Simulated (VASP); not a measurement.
Output of a VASP run:

File OUTCAR:
```
 ion  position               nearest neighbor table
   1  0.284  0.284  0.284-   6 2.06   7 2.06   5 2.06   8 2.40   9 2.40  10 2.40   4 3.16   3 3.23
                             3 3.23   3 3.23
   2  0.784  0.784  0.784-  10 2.06   8 2.06   9 2.06   7 2.40   5 2.40   6 2.40   3 3.16   4 3.23
                             4 3.23   4 3.23
   3  0.002  0.002  0.002-   9 2.11   8 2.11  10 2.11   7 2.17   5 2.17   6 2.17   2 3.16   1 3.23
                             1 3.23   1 3.23
   4  0.502  0.502  0.502-   5 2.11   7 2.11   6 2.11   8 2.17   9 2.17  10 2.17   1 3.16   2 3.23
                             2 3.23   2 3.23
   5  0.893  0.213  0.607-   1 2.06   4 2.11   3 2.17   2 2.40
   6  0.607  0.893  0.213-   1 2.06   4 2.11   3 2.17   2 2.40
   7  0.213  0.607  0.893-   1 2.06   4 2.11   3 2.17   2 2.40
   8  0.107  0.713  0.393-   2 2.06   3 2.11   4 2.17   1 2.40
   9  0.713  0.393  0.107-   2 2.06   3 2.11   4 2.17   1 2.40
  10  0.393  0.107  0.713-   2 2.06   3 2.11   4 2.17   1 2.40
  LATTYP: Found a trigonal (rhomboedric) cell.
 ALAT       =     5.7655141563
 COS(alpha) =     0.5529831303
 Subroutine PRICEL returns:
 Original cell was already a primitive cell.
 Subroutine GETGRP returns: Found  6 space group operations
The static configuration has the point symmetry C_3 .
 The point group associated with its full space group is C_3v.
The dynamic configuration has the point symmetry C_3 .
 Subroutine INISYM returns: Found  6 space group operations
 Subroutine IBZKPT returns following result:
 Found      6 irreducible k-points:

 Following reciprocal coordinates:
            Coordinates               Weight
  0.000000  0.000000  0.000000      1.000000
  0.333333  0.000000 -0.000000      6.000000
  0.333333  0.333333 -0.000000      6.000000
 -0.333333  0.333333  0.000000      6.000000
  0.333333  0.333333  0.333333      2.000000
 -0.333333  0.333333  0.333333      6.000000
   k-points           NKPTS =      6   k-points in BZ     NKDIM =      6   number of bands    NBANDS=     52
   number of dos      NEDOS =    301   number of ions     NIONS =     10
   total plane-waves  NPLWV =  64000
   dimension x,y,z NGX =    40 NGY =   40 NGZ =   40
   dimension x,y,z NGXF=    80 NGYF=   80 NGZF=   80
   ions per type =               2   2   6
   PREC   = accura    normal or accurate (medium, high low for compatibility)
   ISTART =      0    job   : 0-new  1-cont  2-samecut
   ICHARG =      2    charge: 1-file 2-atom 10-const
   ISPIN  =      1    spin polarized calculation?
   LNONCOLLINEAR =      F non collinear calculations
   LSORBIT =      F    spin-orbit coupling
   INIWAV =      1    electr: 0-lowe 1-rand  2-diag
   ENCUT  =  400.0 eV  29.40 Ry    5.42 a.u.   9.40  9.40  9.40*2*pi/ulx,y,z
   NELM   =    100;   NELMIN=  2; NELMDL= -5     # of ELM steps
   EDIFF  = 0.1E-05   stopping-criterion for ELM
   LREAL  =      F    real-space projection
   NLSPLINE    = F    spline interpolate recip. space projectors
   LMAXMIX     =    4 max onsite mixed and CHGCAR
   VOSKOWN=      0    Vosko Wilk Nusair interpolation
   EDIFFG = 0.1E-04   stopping-criterion for IOM
   NSW    =      0    number of steps for IOM
   NBLOCK =      1;   KBLOCK =      1    inner block; outer block
   IBRION =     -1    ionic relax: 0-MD 1-quasi-New 2-CG
   NFREE  =      0    steps in history (QN), initial steepest desc. (CG)
   ISIF   =      2    stress and relaxation
   ISYM   =      2    0-nonsym 1-usesym 2-fastsym
   TEIN   =    0.0    initial temperature
   TEBEG  =    0.0;   TEEND  =   0.0 temperature during run
   SMASS  =  -3.00    Nose mass-parameter (am)
   PSTRESS=    0.0 pullay stress
   NELECT =      88.0000    total number of electrons
   EFERMI =   0.00;   METHOD = LEGACY
   ISMEAR =     0;   SIGMA  =   0.01  broadening in eV -4-tet -1-fermi 0-gaus
   IALGO  =     38    algorithm
   LDIAG  =      T    sub-space diagonalisation (order eigenvalues)
   IMIX   =      4    mixing-type and parameters
     AMIX     =   0.40;   BMIX     =  1.00
     AMIX_MAG =   1.60;   BMIX_MAG =  1.00
     AMIN     =   0.10
   GGA     = PS    functional components
   VOSKOWN =     0    Vosko Wilk Nusair interpolation
   LHFCALC =     F    Hartree Fock is set to
   LHFONE  =     F    Hartree Fock one center treatment
...
```

OSZICAR:
```
       N       E                     dE             d eps       ncg     rms          rms(c)
DAV:   1     0.103764093380E+04    0.10376E+04   -0.35661E+04   676   0.217E+03
DAV:   2     0.129553428799E+03   -0.90809E+03   -0.87389E+03   656   0.608E+02
DAV:   3    -0.533099258648E+02   -0.18286E+03   -0.17969E+03   680   0.234E+02
DAV:   4    -0.656963829867E+02   -0.12386E+02   -0.12233E+02   760   0.676E+01
DAV:   5    -0.660918176570E+02   -0.39543E+00   -0.39371E+00   768   0.122E+01    0.177E+01
DAV:   6    -0.578126322476E+02    0.82792E+01   -0.26478E+01  1116   0.970E+01    0.851E+00
DAV:   7    -0.585285936154E+02   -0.71596E+00   -0.92597E+00   672   0.157E+01    0.609E+00
DAV:   8    -0.585305005852E+02   -0.19070E-02   -0.29209E+00   972   0.123E+01    0.288E+00
DAV:   9    -0.583296818495E+02    0.20082E+00   -0.70288E-01  1048   0.112E+01    0.635E-01
DAV:  10    -0.583351676716E+02   -0.54858E-02   -0.12326E-01   740   0.244E+00    0.168E-01
DAV:  11    -0.583355621102E+02   -0.39444E-03   -0.67577E-03   864   0.122E+00    0.129E-01
DAV:  12    -0.583354981670E+02    0.63943E-04   -0.15324E-03   876   0.377E-01    0.236E-02
DAV:  13    -0.583355172714E+02   -0.19104E-04   -0.15163E-04   712   0.733E-02    0.911E-03
DAV:  14    -0.583355184184E+02   -0.11471E-05   -0.11122E-05   824   0.283E-02    0.477E-03
DAV:  15    -0.583355185143E+02   -0.95819E-07   -0.36367E-06   592   0.171E-02
   1 F= -.58335519E+02 E0= -.58335519E+02  d E =-.683600E-14
```

OUTCAR:
```
------------------------ aborting loop because EDIFF is reached ----------------------------------------
  FORCE on cell =-STRESS in cart. coord.  units (eV):
  Direction    XX          YY          ZZ          XY          YZ          ZX
  --------------------------------------------------------------------------------------
  Total      -15.4692260    -15.4692367    -14.1897995     -0.0000000      0.0000000      0.0000000
  in kB     -199.3496318   -199.3497699   -182.8618516     -0.0000000      0.0000000      0.0000000
  external PRESSURE =    -193.8537511 kB  Pullay stress =       0.0000000 kB
  volume of cell :      124.33
      direct lattice vectors                 reciprocal lattice vectors
     2.725743000  1.573709000  4.830623000     0.183436223  0.105906916  0.069004212
    -2.725743000  1.573709000  4.830623000    -0.183436223  0.105906916  0.069004212
     0.000000000 -3.147418000  4.830623000     0.000000000 -0.211813832  0.069004212
  FREE ENERGIE OF THE ION-ELECTRON SYSTEM (eV)
  ---------------------------------------------------
  free  energy   TOTEN  =       -58.3355185143 eV

  energy  without entropy=      -58.3355185143  energy(sigma->0) =      -58.33551851
```
(Selected blocks of OUTCAR.)

**POSCAR**
```
ZnSnO3
1
    2.7257430000     1.5737090000     4.8306230000
   -2.7257430000     1.5737090000     4.8306230000
    0.0000000000    -3.1474180000     4.8306230000
Zn Sn O
2 2 6
Direct
  0.2840700000   0.2840700000   0.2840700000
  0.7840700000   0.7840700000   0.7840700000
  0.0018400000   0.0018400000   0.0018400000
  0.5018400000   0.5018400000   0.5018400000
  0.8927700000   0.2128100000   0.6071000000
  0.6071000000   0.8927700000   0.2128100000
  0.2128100000   0.6071000000   0.8927700000
  0.1071000000   0.7128100000   0.3927700000
  0.7128100000   0.3927700000   0.1071000000
  0.3927700000   0.1071000000   0.7128100000
```

Problem. Write an INCAR and KPOINTS that could have produced this output.

Solution. One answer among several that fit: the input of the run itself, PBEsol GGA, plane waves, VASP's PBE PAW potentials (set 64).

KPOINTS:
```
Automatic mesh
0
Gamma
3 3 3
0 0 0
```

**INCAR**
```
ALGO  =  Normal
EDIFF  =  1E-6
ENCUT  =  400
GGA  =  PS
ISIF  =  2
ISMEAR  =  0
LASPH  =  .TRUE.
LCHARG  =  .FALSE.
LMAXMIX  =  4
LREAL  =  .FALSE.
LWAVE  =  .FALSE.
NELM  =  100
PREC  =  Accurate
SIGMA  =  0.01
SYSTEM  =  ZnSnO3
```

POTCAR, in this order: Zn Sn_d O (PBE.64 set). Program: vasp_std.

At this cut-off the stress carries a Pulay error, which pulls relaxed volumes low.

The structure comes from a computed database's ZnSnO3 entry; how it stands against other phases isn't given here. The cell was not relaxed at this level. The k-mesh is coarse (spacing up to 0.47 per Å, 2π included), so the numbers may not be converged in it. The run is one of a series of settings (KPOINTS 3×3×3 Γ-centred mesh against the base run), some of them coarse on purpose.
